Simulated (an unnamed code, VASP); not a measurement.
# Cross-check of Si10Ge3O26 (germanium-doped silica glass) between VASP and the unnamed code

Aim: how closely do two programs agree when they are given the same cell, functional and k mesh? Of the first pair: The structure shown is the start of the unnamed-code relaxation below; VASP solves that cell, so the two are compared at the walk's first step.

Method: plane waves, with VASP 6.6.1 beside it; PBE, in the unnamed code.

### 1. The starting structure

The cell holds 39 atoms: 3 Ge, 10 Si and 26 O. Its edges and angles: a = 8.302 Å, b = 8.302 Å, c = 8.302 Å, α = 90.0°, β = 90.0°, γ = 90.0°. As first built, before any earlier steps moved the atoms or strained the cell (in the runner's words): kind germanium-doped silica glass; units_of_the_quenched_model {'SiO2': 10, 'GeO2': 3}; melt_K 3000; rate_K_ps 10; atoms 39.

### 2. The unnamed code: relaxation, PBE

The unnamed code runs on its PAW soft_1 files.

The two programs are compared at the cell with which this relaxation starts, whose forces are those of its first step.

The input, input.yaml:

```yaml
crystal:
  lattice:
    - [8.3021705474, 0.0, 0.0]
    - [0.0, 8.3021705474, 0.0]
    - [0.0, 0.0, 8.3021705474]
  atoms:
    - { symbol: Ge, position: [0.328215, 0.840414, 0.765854] }
    - { symbol: Ge, position: [0.680604, 0.946733, 0.865975] }
    - { symbol: Ge, position: [0.864126, 0.63261, 0.985342] }
    - { symbol: Si, position: [0.452081, 0.17585, 0.35275] }
    - { symbol: Si, position: [0.561194, 0.512322, 0.204444] }
    - { symbol: Si, position: [0.937206, 0.439638, 0.457786] }
    - { symbol: Si, position: [0.636771, 0.279282, 0.655216] }
    - { symbol: Si, position: [0.033953, 0.040938, 0.925373] }
    - { symbol: Si, position: [0.07572, 0.366108, 0.784222] }
    - { symbol: Si, position: [0.051593, 0.769175, 0.296025] }
    - { symbol: Si, position: [0.080889, 0.146752, 0.277239] }
    - { symbol: Si, position: [0.424455, 0.814746, 0.382489] }
    - { symbol: Si, position: [0.40334, 0.480067, 0.878094] }
    - { symbol: O, position: [0.393384, 0.857357, 0.569342] }
    - { symbol: O, position: [0.99978, 0.73017, 0.113071] }
    - { symbol: O, position: [0.067987, 0.41575, 0.598887] }
    - { symbol: O, position: [0.478784, 0.915305, 0.889363] }
    - { symbol: O, position: [0.259292, 0.174422, 0.345209] }
    - { symbol: O, position: [0.535231, 0.324314, 0.255154] }
    - { symbol: O, position: [0.346476, 0.638503, 0.788438] }
    - { symbol: O, position: [0.979603, 0.306787, 0.319939] }
    - { symbol: O, position: [0.104044, 0.114187, 0.088305] }
    - { symbol: O, position: [0.014599, 0.966031, 0.337263] }
    - { symbol: O, position: [0.502897, 0.221257, 0.53078] }
    - { symbol: O, position: [0.727504, 0.549041, 0.116327] }
    - { symbol: O, position: [0.959355, 0.623598, 0.395832] }
    - { symbol: O, position: [0.964075, 0.487245, 0.882676] }
    - { symbol: O, position: [0.148102, 0.911806, 0.835897] }
    - { symbol: O, position: [0.684208, 0.109825, 0.736554] }
    - { symbol: O, position: [0.433518, 0.529432, 0.060662] }
    - { symbol: O, position: [0.531929, 0.659586, 0.334439] }
    - { symbol: O, position: [0.251609, 0.366682, 0.860729] }
    - { symbol: O, position: [0.023069, 0.183583, 0.795444] }
    - { symbol: O, position: [0.242762, 0.762799, 0.323139] }
    - { symbol: O, position: [0.556965, 0.394163, 0.792781] }
    - { symbol: O, position: [0.848356, 0.002101, 0.974941] }
    - { symbol: O, position: [0.494939, 0.986112, 0.309163] }
    - { symbol: O, position: [0.769959, 0.378813, 0.545736] }
    - { symbol: O, position: [0.758944, 0.750341, 0.846939] }
  symmetry: { detect: false }
kpoints:
  mp_grid: { grid: [2, 2, 2] }
scf:
  occupations: { method: fermi_dirac, width: 0.05 }
hamiltonian:
  xc: pbe
  pseudopotentials: { kind: paw, paw: { folder: soft_1 } }
output:
  forces: true
  stress: true
relax:
  f_tol: 0.04
  max_steps: 100
  escape_saddle: false
  cell: { stress_tol: 0.4, fix: [] }
```

On the command line:

```bash
dft run input.yaml --threads 4 --pin off --max-ram 16384MiB --backend cpu --events-out ev --progress --plain --runs-dir out
```

Numbers of over 12 decimals in the logs are rounded to 6 here.

What it wrote:

```text
Engine: dft, aarch64-unknown-linux-gnu
Pseudopotentials: kind: paw
Pseudopotential: Ge, paw, valence charge 14, recommended cutoff 420 eV (normal), soft_1/Ge.paw
Pseudopotential: Si, paw, valence charge 4, recommended cutoff 420 eV (normal), soft_1/Si.paw
Pseudopotential: O, paw, valence charge 6, recommended cutoff 420 eV (normal), soft_1/O.paw
Functional definition: PBE
  parameter kappa = 0.804
  parameter beta = 0.066725
  exchange = pbe_x(kappa = kappa, mu = beta*pi^2/3)
  correlation = pbe_c(beta = beta)
Crystal: 39 atoms, lattice volume = 572.236 Å³
Basis set: ecut = 420 eV, 11075 PW (Γ), exchange–correlation on 120×120×120 points (8 copies of the dense FFT grid, shifted against one another)
Bands: 158, of which v1, the nominal top of the filled ones, is band 119 counted from 1 (118 counted from 0)
Symmetry: 1 space group operations
k-points: 8
Non-local potential: Ge, projectors of the file, l = 0: 2, l = 1: 2, l = 2: 3, l = 3: 1
Non-local potential: Si, projectors of the file, l = 0: 2, l = 1: 2, l = 2: 1
Non-local potential: O, projectors of the file, l = 0: 2, l = 1: 2, l = 2: 1
PAW form: soft (Blöchl's): semilocal exchange-correlation on the pseudo side does not see the compensation charge
PAW one-centre angular grid: Ge, 590 points (default); XC on 64 Gauss nodes
PAW one-centre angular grid: Si, 110 points (default); XC on 64 Gauss nodes
PAW one-centre angular grid: O, 110 points (default); XC on 64 Gauss nodes
Initial density: superposition of atomic densities (chi_scale 0.1, normalization cell, long waves kept (reshape's long-wave potential 0.57 eV rms))
Initial wavefunctions: pseudopotential atomic-orbital guess
Functional: x = pbe(κ = 0.804, μ = 0.219515), c = pbe(β = 0.066725)
SCF iter   1: F=—  HF=-34046.081429 eV  |F-HF|=—  |Δ(HF+E_count)|=         —  Δρ=1.21e-1  dr2=7.29e1  ethr=3.10e-3  ⟨swp⟩=6.0  Hψ=5934  notcnv=0  defer=97
preconditioner: auto → Resta (q_TF=auto, 2.357 Å⁻¹)  ε∞=2.7  [insulator: Δε(μ)=4.029 eV  Ē_g=17.110 eV  σ=0.050 eV  W_gap=1.00  n_scr=122 (ndim 8)  ℏωp=22.4 eV  f_vac=0.152  D(μ)=0.00/eV (n_scr^D=0)  ε∞_Penn≈2.7]
SCF iter   2: F=—  HF=-34025.459970 eV  |F-HF|=—  |Δ(HF+E_count)|=    2.06e1  Δρ=4.27e-2  dr2=5.61e0  ethr=3.10e-3  ⟨swp⟩=3.4  Hψ=3010  notcnv=0  defer=271
SCF iter   3: F=—  HF=-34024.426810 eV  |F-HF|=—  |Δ(HF+E_count)|=    1.03e0  Δρ=1.93e-2  dr2=1.55e0  ethr=2.36e-3  ⟨swp⟩=3.0  Hψ=1113  notcnv=0  defer=271
SCF iter   4: F=—  HF=-34024.253115 eV  |F-HF|=—  |Δ(HF+E_count)|=   1.74e-1  Δρ=3.56e-3  dr2=6.28e-2  ethr=6.50e-4  ⟨swp⟩=3.2  Hψ=2422  notcnv=0  defer=268
SCF iter   5: F=—  HF=-34024.250253 eV  |F-HF|=—  |Δ(HF+E_count)|=   2.86e-3  Δρ=1.63e-3  dr2=1.49e-2  ethr=2.64e-5  ⟨swp⟩=2.0  Hψ=2051  notcnv=0  defer=268
SCF iter   6: F=—  HF=-34024.260151 eV  |F-HF|=—  |Δ(HF+E_count)|=   9.90e-3  Δρ=8.14e-4  dr2=3.21e-3  ethr=6.25e-6  ⟨swp⟩=2.0  Hψ=1690  notcnv=0  defer=268
SCF iter   7: F=—  HF=-34024.260324 eV  |F-HF|=—  |Δ(HF+E_count)|=   1.73e-4  Δρ=2.04e-4  dr2=2.90e-4  ethr=1.35e-6  ⟨swp⟩=2.0  Hψ=1945  notcnv=0  defer=268
SCF iter   8: F=—  HF=-34024.260527 eV  |F-HF|=—  |Δ(HF+E_count)|=   2.03e-4  Δρ=1.01e-4  dr2=5.45e-5  ethr=1.22e-7  ⟨swp⟩=2.0  Hψ=1631  notcnv=0  defer=268
SCF iter   9: F=—  HF=-34024.260294 eV  |F-HF|=—  |Δ(HF+E_count)|=   2.33e-4  Δρ=5.20e-5  dr2=1.22e-5  ethr=2.29e-8  ⟨swp⟩=2.0  Hψ=1917  notcnv=0  defer=268
SCF iter  10: F=—  HF=-34024.260293 eV  |F-HF|=—  |Δ(HF+E_count)|=   1.14e-6  Δρ=1.01e-5  dr2=6.11e-7  ethr=5.12e-9  ⟨swp⟩=2.0  Hψ=1948  notcnv=0  defer=268
SCF iter  11: F=—  HF=-34024.260293 eV  |F-HF|=—  |Δ(HF+E_count)|=   6.21e-7  Δρ=6.78e-6  dr2=2.16e-7  ethr=4.20e-11  ⟨swp⟩=5.0  Hψ=4696  notcnv=0
SCF iter  12: F=-34024.260293 eV  HF=-34024.260293 eV  |F-HF|=3.83e-9  |Δ(HF+E_count)|=   1.97e-8  Δρ=2.28e-6  dr2=2.77e-8  ethr=4.20e-11  ⟨swp⟩=5.0  Hψ=4326  notcnv=0
SCF 1 converged in 12 iterations: F = -34024.260293 eV  dr2 = 2.77e-8
  greatest PAW one-centre occupation: 0.999 electrons in one spin orbital (limit 2), on the Ge atom at site 1 (counted from 0), in its partial waves of l = 2
relax step   1: F+E_penalty+E_count = -34024.26029344 eV  Δ(F+E_penalty+E_count) = +0.000e0 eV  max|allowed force component| = 1.886e0 eV/Å  Δτ_max = 0.0000 Å  P = +5.186 GPa  Ω = 572.236 Å³  (12 SCF iters, dr2 threshold 1.00e-7 eV, accepted)
Crystal: 39 atoms, lattice volume = 582.370 Å³
Basis set: ecut = 420 eV, 11365 PW (Γ), exchange–correlation on 120×120×120 points (8 copies of the dense FFT grid, shifted against one another)
Initial density: handed on by an earlier stage of this run
Initial wavefunctions: those handed on with the density
iter 1 solved again at ethr=2.88e-4 eV; its pass at ethr=3.10e-3 eV (dr2=6.86e-1 eV) is discarded
SCF iter   1: F=—  HF=-34025.898278 eV  |F-HF|=—  |Δ(HF+E_count)|=         —  Δρ=1.67e-2  dr2=6.87e-1  ethr=2.88e-4  ⟨swp⟩=5.0  Hψ=7150  notcnv=0
[...]
iter 1 solved again at ethr=1.16e-7 eV; its pass at ethr=3.10e-3 eV (dr2=2.76e-4 eV) is discarded
SCF iter   1: F=—  HF=-34027.482732 eV  |F-HF|=—  |Δ(HF+E_count)|=         —  Δρ=3.76e-4  dr2=9.17e-5  ethr=1.16e-7  ⟨swp⟩=4.4  Hψ=10555  notcnv=0
[...]
SCF converged after 5 iterations
Free energy (F): -34027.484072 eV
Harris-Foulkes:  -34027.484072 eV  (|F-HF|=2.39e-9)
Internal energy: -34027.484072 eV  (E = F + TS)
E sigma→0 (E₀):  -34027.484072 eV
Fermi energy:    3.929405 eV
--- Per-component energies (eV) ---
  E_band       = -1639.128231
  E_kinetic    = 5161.512196
  E_local      = -23141.234079  (includes V_loc(G=0)·N_el)
  E_nonlocal   = 2255.928928
  E_hartree    = 9613.340975
  E_xc         = -2642.342849
  E_vxc        = -3051.523718  (∫ρ·V_xc dr)
  E_paw        = -15435.555178  (= ΣΔE_a)
  E_vpaw       = -2090.518062  (= ΣTr[D̂ρ^β])
  E_aug_tail   = 0.021185  (compensation charges beyond the density's cutoff)
  E_ewald      = -9839.155249
  E_smearing   = -0.000000  (= −TS)
  E_closure    = 0.000000  (closes the sum)
  Σ components = -34027.484072   (vs F -34027.484072, Δ=0.00e0)
--- Forces (eV/Å), atoms counted from 1 ---
  atom   1  Ge    -0.00851631     0.00636988    -0.00529735
  atom   2  Ge    -0.00156619    -0.00566627    -0.00992202
  atom   3  Ge     0.00076746    -0.00560504     0.00257274
  atom   4  Si    -0.00215481    -0.00422316     0.00277069
  atom   5  Si     0.00054333     0.00326758     0.00335159
  atom   6  Si    -0.00060399     0.00153902     0.00009820
  atom   7  Si     0.00305053    -0.00094276     0.00317886
  atom   8  Si     0.00760421     0.00087338    -0.00112133
  atom   9  Si     0.00134194     0.00240107    -0.00159451
  atom  10  Si    -0.00015724    -0.00300603    -0.00272683
  atom  11  Si    -0.00102307    -0.00156846    -0.00024368
  atom  12  Si     0.00014566     0.00075197    -0.00089668
  atom  13  Si     0.00150713    -0.00000504    -0.00067131
  atom  14  O     -0.00031580     0.00099739     0.00508717
  atom  15  O      0.00086620    -0.00038690     0.00020774
  atom  16  O     -0.00258968    -0.00063716     0.00155168
  atom  17  O     -0.00367995    -0.00258585    -0.00187162
  atom  18  O      0.00072549     0.00052980     0.00217140
  atom  19  O      0.00050290    -0.00290804     0.00176501
  atom  20  O      0.00343734    -0.00321622     0.00122956
  atom  21  O     -0.00003894    -0.00271092    -0.00229273
  atom  22  O      0.00028347     0.00241511    -0.00000256
  atom  23  O     -0.00099445     0.00214211     0.00167304
  atom  24  O      0.00021573     0.00073850    -0.00260471
[...]
atom  32  O     -0.00637909     0.00384035     0.00176206
  atom  33  O      0.00245165    -0.00231256     0.00150637
  atom  34  O      0.00189177     0.00101226     0.00260617
  atom  35  O     -0.00215525     0.00118056    -0.00019727
  atom  36  O     -0.00029647     0.00514115    -0.00028658
  atom  37  O      0.00161449     0.00016121    -0.00211084
  atom  38  O     -0.00031021    -0.00058726     0.00225803
  atom  39  O     -0.00337263     0.00825353    -0.00277591
  max |Σ_I F_I| component: 5.02e-5 eV/Å
--- Stress (GPa, compression-positive) ---
        0.138921       0.002000       0.180940
        0.002004      -0.182499      -0.090530
        0.180947      -0.090535       0.118999
  P = ⅓ Tr σ = 0.0251 GPa (0.251 kbar)
--- Relaxed structure (13 steps of the walk, 12 accepted, 1 SCFs on fresh bases) ---
  F+E_penalty+E_count = -34027.48407232 eV   max|allowed force component| = 9.922e-3 eV/Å   (the final SCF, on the basis selected at the relaxed cell)
  cell:  # Å, volume = 554.5323 Å³
    - [8.458822, 0.072977, 0.237343]
    - [0.072977, 7.798010, -0.231665]
    - [0.237343, -0.231665, 8.421192]
  atoms:
    - { symbol: Ge, position: [0.358597, 0.849349, 0.772858] }
    - { symbol: Ge, position: [0.709730, 0.947478, 0.840088] }
    - { symbol: Ge, position: [0.851489, 0.622382, 1.004769] }
    - { symbol: Si, position: [0.436984, 0.167851, 0.354624] }
    - { symbol: Si, position: [0.540645, 0.500936, 0.198898] }
    - { symbol: Si, position: [0.932398, 0.460535, 0.478659] }
    - { symbol: Si, position: [0.647327, 0.257407, 0.640537] }
    - { symbol: Si, position: [0.049579, 0.042426, 0.923908] }
    - { symbol: Si, position: [0.086136, 0.367214, 0.779465] }
    - { symbol: Si, position: [0.023813, 0.785191, 0.305434] }
    - { symbol: Si, position: [0.079152, 0.158128, 0.278727] }
    - { symbol: Si, position: [0.383734, 0.806826, 0.386263] }
    - { symbol: Si, position: [0.427311, 0.477223, 0.865620] }
    - { symbol: O, position: [0.352928, 0.885722, 0.569453] }
    - { symbol: O, position: [0.982587, 0.741053, 0.120506] }
    - { symbol: O, position: [0.069675, 0.448202, 0.607398] }
    - { symbol: O, position: [0.499501, 0.969638, 0.882591] }
    - { symbol: O, position: [0.245350, 0.190028, 0.362900] }
    - { symbol: O, position: [0.521024, 0.298248, 0.232813] }
    - { symbol: O, position: [0.432363, 0.638411, 0.752780] }
    - { symbol: O, position: [0.974556, 0.333163, 0.321009] }
    - { symbol: O, position: [0.115773, 0.130994, 0.086471] }
    - { symbol: O, position: [-0.014056, 0.991052, 0.346575] }
    - { symbol: O, position: [0.499635, 0.220385, 0.529437] }
    - { symbol: O, position: [0.724459, 0.533597, 0.147575] }
    - { symbol: O, position: [0.927322, 0.660481, 0.426662] }
    - { symbol: O, position: [0.953226, 0.446650, 0.910032] }
    - { symbol: O, position: [0.165909, 0.873786, 0.866557] }
    - { symbol: O, position: [0.736359, 0.072371, 0.669931] }
    - { symbol: O, position: [0.432567, 0.543956, 0.051568] }
    - { symbol: O, position: [0.490049, 0.629820, 0.354757] }
    - { symbol: O, position: [0.261375, 0.385152, 0.842385] }
    - { symbol: O, position: [0.061573, 0.160439, 0.769759] }
    - { symbol: O, position: [0.214419, 0.759100, 0.313820] }
    - { symbol: O, position: [0.575993, 0.346530, 0.811347] }
    - { symbol: O, position: [0.858271, 0.019877, 0.967527] }
    - { symbol: O, position: [0.475310, 0.964837, 0.298106] }
    - { symbol: O, position: [0.765996, 0.394614, 0.558916] }
    - { symbol: O, position: [0.758460, 0.722794, 0.847093] }
```

Run time: 3.4 min. Hardware: 4 threads of Arm Neoverse V1, shared host; peak memory 2.2 GiB.

### 3. VASP: single point, PBE, start cell, pair 1

The same cell, functional, mesh and smearing now go to VASP, with its own data sets.

Lines of VASP's logs that name or quote its potential files are left out.

The input, INCAR:

```
SYSTEM = Si10Ge3O26
PREC = Accurate
ENCUT = 520
EDIFF = 1E-06
NELM = 120
ISMEAR = -1
SIGMA = 0.05
LREAL = Auto
ALGO = Normal
GGA = PE
NBANDS = 148
LORBIT = 11
LWAVE = .FALSE.
LCHARG = .FALSE.
ISIF = 2
LASPH = .TRUE.
GGA_COMPAT = .FALSE.
EFERMI = MIDGAP
KPAR = 4
```

The input, POSCAR:

```
Si10Ge3O26
1.0
    8.3021710000      0.0000000000      0.0000000000
    0.0000000000      8.3021710000      0.0000000000
    0.0000000000      0.0000000000      8.3021710000
Ge Si O
3 10 26
Direct
    0.3282149934      0.8404139110      0.7658540158
    0.6806039047      0.9467329690      0.8659749360
    0.8641259015      0.6326099523      0.9853419064
    0.4520810280      0.1758500277      0.3527500217
    0.5611939335      0.5123220179      0.2044439942
    0.9372059429      0.4396380176      0.4577859213
    0.6367709121      0.2792820095      0.6552159670
    0.0339530467      0.0409379667      0.9253728934
    0.0757199533      0.3661079734      0.7842219824
    0.0515930110      0.7691749544      0.2960249795
    0.0808889627      0.1467519761      0.2772389294
    0.4244550010      0.8147459261      0.3824889899
    0.4033399216      0.4800669608      0.8780939347
    0.3933839715      0.8573569492      0.5693419227
    0.9997799371      0.7301699760      0.1130710268
    0.0679870362      0.4157499285      0.5988869658
    0.4787839229      0.9153049245      0.8893629148
    0.2592919370      0.1744219675      0.3452089821
    0.5352309655      0.3243139656      0.2551539832
    0.3464760001      0.6385029892      0.7884379881
    0.9796029255      0.3067869838      0.3199389654
    0.1040439904      0.1141870000      0.0883049747
    0.0145989525      0.9660309334      0.3372629882
    0.5028970133      0.2212569459      0.5307799610
    0.7275039264      0.5490409677      0.1163270426
    0.9593549687      0.6235979721      0.3958320059
    0.9640749390      0.4872449628      0.8826759892
    0.1481019844      0.9118059602      0.8358968997
    0.6842080222      0.1098250084      0.7365539688
    0.4335179316      0.5294320004      0.0606619642
    0.5319289376      0.6595859083      0.3344390281
    0.2516090068      0.3666820402      0.8607289587
    0.0230690262      0.1835829448      0.7954439869
    0.2427620438      0.7627989113      0.3231389717
    0.5569649192      0.3941629244      0.7927809485
    0.8483559300      0.0021010167      0.9749408920
    0.4949389744      0.9861119459      0.3091629888
    0.7699589662      0.3788129635      0.5457359286
    0.7589440160      0.7503409650      0.8469389513
```

The input, KPOINTS:

```
Automatic mesh
0
Gamma
2 2 2
0 0 0
```

Potentials, in the order of the species: Ge_d, Si and O (PBE family, release 64).

On the command line:

```bash
mpirun -np 4 vasp_std
```

What it wrote:

```text
[banner, memory and clock lines left out]
running    4 mpi-ranks, on    1 nodes
[...]
LDA part: xc-table for (Slater+PW92), standard interpolation
 POSCAR, INCAR and KPOINTS ok, starting setup
[...]
entering main loop
       N       E                     dE             d eps       ncg     rms          rms(c)
DAV:   1     0.323383756234E+04    0.32338E+04   -0.10770E+05  3744   0.227E+03
DAV:   2     0.389502701143E+03   -0.28443E+04   -0.25901E+04  2920   0.825E+02
DAV:   3    -0.274292168729E+03   -0.66379E+03   -0.65168E+03  2632   0.245E+02
DAV:   4    -0.331976122568E+03   -0.57684E+02   -0.57238E+02  2872   0.890E+01
[...]
DAV:  15    -0.289264972279E+03    0.49424E-05   -0.19528E-05  3032   0.283E-02    0.814E-03
DAV:  16    -0.289264971941E+03    0.33828E-06   -0.12498E-05  2976   0.172E-02    0.519E-03
DAV:  17    -0.289264971568E+03    0.37269E-06   -0.18267E-06  1856   0.706E-03
   1 F= -.28926497E+03 E0= -.28926497E+03  d E =-.264164E-17
```

Parts of OUTCAR (step 3):

```text
  Total       24.0183963      3.2822488     26.8873073     -0.7316693     -3.1054701     12.0721327
  in kB       67.2480298      9.1898212     75.2805650     -2.0485682     -8.6948665     33.8002225
  external PRESSURE =      50.5728053 kB  Pullay stress =       0.0000000 kB

 POSITION                                       TOTAL-FORCE (eV/Angst)
 -----------------------------------------------------------------------------------
      2.72490      6.97726      6.35825         0.791901     -0.255514     -0.117565
      5.65049      7.85994      7.18947         0.767509      0.028181     -0.752767
      7.17412      5.25204      8.18048        -0.097699      0.570751      0.391103
      3.75325      1.45994      2.92859        -0.355143     -0.283427      0.005590
      4.65913      4.25338      1.69733        -0.633291      0.150385     -0.397043
      7.78084      3.64995      3.80062         0.135692     -0.657774      1.016503
      5.28658      2.31865      5.43971         0.046887      0.310378     -0.078381
      0.28188      0.33987      7.68260        -0.781660      0.918310      0.044934
      0.62864      3.03949      6.51074         0.237402      0.317580     -0.107223
      0.42833      6.38582      2.45765        -0.340502      1.308811      0.310574
      0.67155      1.21836      2.30168         0.132631     -1.858347      0.216973
      3.52390      6.76416      3.17549        -1.467115      0.432540     -0.314678
      3.34860      3.98560      7.29009         0.612442      0.106516     -0.304052
      3.26594      7.11792      4.72677         0.375481      0.569646      0.133482
[...]
-----------------------------------------------------------------------------------
    total drift:                                0.004752      0.009920     -0.002244

  FREE ENERGIE OF THE ION-ELECTRON SYSTEM (eV)
  ---------------------------------------------------
  free  energy   TOTEN  =      -289.2649715683 eV

  energy  without entropy=     -289.2649715683  energy(sigma->0) =     -289.26497157

[... 3 further parts left out ...]
[key lines of the parts left out:]
E-fermi :   2.2805
```

The run ends at a pressure of 5.06 GPa, with forces up to 1.9 eV/Å.

### 4. Comparison

Known differences besides the potentials themselves: the cutoff is 420 eV in the unnamed code and 520 eV in VASP (PREC = Accurate, projectors in real space). Total energies have different zeros and are not compared.

Forces on 9 of the 39 atoms, those with the largest forces and the largest differences (eV/Å; atoms numbered as in POSCAR):

```
atom         unnamed x, y, z            VASP x, y, z
Si10    -0.328, 1.314, 0.290    -0.341, 1.309, 0.311
Si11    0.132, -1.886, 0.214    0.133, -1.858, 0.217
Si12   -1.481, 0.447, -0.308   -1.467, 0.433, -0.315
 O17    -0.460, 0.879, 1.591    -0.431, 0.870, 1.537
 O20  -0.560, -0.148, -0.854  -0.573, -0.017, -0.864
 O25    0.619, -0.870, 0.903    0.703, -0.824, 0.825
 O27   -0.382, -0.140, 0.164   -0.432, -0.057, 0.221
 O36     0.549, 0.329, 1.539     0.466, 0.296, 1.501
 O39  -0.294, -1.063, -1.178  -0.286, -1.048, -1.139
```

The forces differ by 33 meV/Å r.m.s., which is 5.4 % of the r.m.s. force of 0.610 eV/Å (both taken over all components).

(Continued in part 2 of 2.)

[Lines on the potential files, build, host, timing and source positions are cut from VASP's logs without a mark.]

[Logs are printed without paths, hosts, clocks, repeated set-up lines and the standing remarks that a program may print on its own settings, such as how far it seeks lower states.]

[Hosts, paths, dates, database ids (printed as entryN), source tags and the programs' standing remarks are cut or masked in the printed files.]

[VASP runs that did not converge can be left out without a line of their own.]
